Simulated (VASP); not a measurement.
Calculation: PBE GGA, VASP's PBE PAW potentials (set 64) (plane waves; VASP 6.6.1).

VASP input:

File POSCAR:
```
TlBr
1
    4.0426118880    -0.0000000000    -0.0000000000
    0.0000000000     4.0426118880     0.0000000000
   -0.0000000000     0.0000000000     4.0426118880
Tl Br
1 1
Direct
  0.0000000000   0.0000000000   0.0000000000
  0.5000000000   0.5000000000   0.5000000000
```

### KPOINTS
```
Automatic mesh
0
Gamma
6 6 6
0 0 0
```

**INCAR**
```
SYSTEM = TlBr
PREC = Accurate
ENCUT = 400
EDIFF = 1E-6
NELM = 100
ALGO = Normal
LREAL = .FALSE.
LASPH = .TRUE.
ISMEAR = 0
SIGMA = 0.05
GGA = PE
LMAXMIX = 4
LWAVE = .FALSE.
LCHARG = .FALSE.
IBRION = 2
ISIF = 3
NSW = 60
EDIFFG = -0.01
```

POTCAR, in this order: Tl_d Br (PBE.64 set). Program: vasp_std.

The resulting files:

File OUTCAR:
```
 ion  position               nearest neighbor table
   1  0.000  0.000  0.000-
   2  0.500  0.500  0.500-
  LATTYP: Found a simple cubic cell.
 ALAT       =     4.0426118880
 Subroutine PRICEL returns:
 Original cell was already a primitive cell.
 Subroutine GETGRP returns: Found 48 space group operations
The static configuration has the point symmetry O_h .
The dynamic configuration has the point symmetry O_h .
 Subroutine INISYM returns: Found 48 space group operations
 Subroutine IBZKPT returns following result:
 Found     20 irreducible k-points:

 Following reciprocal coordinates:
            Coordinates               Weight
  0.000000  0.000000  0.000000      1.000000
  0.166667  0.000000  0.000000      6.000000
  0.333333  0.000000  0.000000      6.000000
  0.500000  0.000000  0.000000      3.000000
  0.166667  0.166667  0.000000     12.000000
  0.333333  0.166667  0.000000     24.000000
  0.500000  0.166667  0.000000     12.000000
  0.333333  0.333333  0.000000     12.000000
  0.500000  0.333333  0.000000     12.000000
...
```

File OSZICAR:
```
       N       E                     dE             d eps       ncg     rms          rms(c)
DAV:   1     0.861947660970E+02    0.86195E+02   -0.85941E+03   576   0.997E+02
DAV:   2    -0.242312745915E+01   -0.88618E+02   -0.86452E+02   692   0.223E+02
DAV:   3    -0.582679846642E+01   -0.34037E+01   -0.33985E+01   632   0.399E+01
DAV:   4    -0.584355089316E+01   -0.16752E-01   -0.16752E-01   650   0.352E+00
DAV:   5    -0.584370465453E+01   -0.15376E-03   -0.15376E-03   662   0.325E-01    0.259E+00
DAV:   6    -0.557316539969E+01    0.27054E+00   -0.46910E-01   628   0.370E+00    0.151E+00
DAV:   7    -0.554408532892E+01    0.29080E-01   -0.15288E-01   572   0.186E+00    0.839E-01
DAV:   8    -0.554483306702E+01   -0.74774E-03   -0.18829E-02   602   0.987E-01    0.137E-01
DAV:   9    -0.554463321263E+01    0.19985E-03   -0.16257E-03   646   0.227E-01    0.808E-02
DAV:  10    -0.554479162805E+01   -0.15842E-03   -0.36861E-04   578   0.108E-01    0.229E-02
DAV:  11    -0.554478744734E+01    0.41807E-05   -0.41957E-05   614   0.463E-02    0.528E-03
DAV:  12    -0.554478827516E+01   -0.82782E-06   -0.33394E-06   564   0.117E-02
   1 F= -.55447883E+01 E0= -.55447883E+01  d E =-.554479E+01
       N       E                     dE             d eps       ncg     rms          rms(c)
DAV:   1    -0.554583554606E+01   -0.10481E-02   -0.19211E-02   560   0.115E+00    0.181E-01
DAV:   2    -0.554497782246E+01    0.85772E-03   -0.17183E-03   572   0.319E-01    0.580E-02
DAV:   3    -0.554484822567E+01    0.12960E-03   -0.47619E-04   560   0.172E-01    0.422E-02
DAV:   4    -0.554484183968E+01    0.63860E-05   -0.11064E-05   566   0.233E-02    0.380E-03
DAV:   5    -0.554484150670E+01    0.33298E-06   -0.27648E-06   330   0.128E-02
   2 F= -.55448415E+01 E0= -.55448415E+01  d E =-.532315E-04
```

**OUTCAR**
```
------------------------ aborting loop because EDIFF is reached ----------------------------------------
  FORCE on cell =-STRESS in cart. coord.  units (eV):
  Direction    XX          YY          ZZ          XY          YZ          ZX
  --------------------------------------------------------------------------------------
  Total        0.0093271      0.0093271      0.0093271      0.0000000      0.0000000      0.0000000
  in kB        0.2256665      0.2256665      0.2256665      0.0000000      0.0000000      0.0000000
  external PRESSURE =       0.2256665 kB  Pullay stress =       0.0000000 kB
  volume of cell :       66.22
      direct lattice vectors                 reciprocal lattice vectors
     4.045728751  0.000000000 -0.000000000     0.247174257  0.000000000  0.000000000
     0.000000000  4.045728751  0.000000000    -0.000000000  0.247174257 -0.000000000
    -0.000000000  0.000000000  4.045728751     0.000000000  0.000000000  0.247174257
  FREE ENERGIE OF THE ION-ELECTRON SYSTEM (eV)
  ---------------------------------------------------
  free  energy   TOTEN  =        -5.5448415067 eV

  energy  without entropy=       -5.5448415067  energy(sigma->0) =       -5.54484151

 reached required accuracy - stopping structural energy minimisation
```
(Selected blocks of OUTCAR.)

CONTCAR:
```
TlBr
   1.00000000000000
     4.0457287511559930    0.0000000000000000   -0.0000000000000000
     0.0000000000000000    4.0457287511559930    0.0000000000000000
    -0.0000000000000000    0.0000000000000000    4.0457287511559930
  Tl              Br
     1     1
Direct
     0.0000000000000000    0.0000000000000000    0.0000000000000000
     0.5000000000000000    0.5000000000000000    0.5000000000000000
```

The compound is TlBr in the CsCl type structure. This run relaxes it. Symmetry was kept, so distortions that lower it aren't found. The start is the result of an earlier pass.
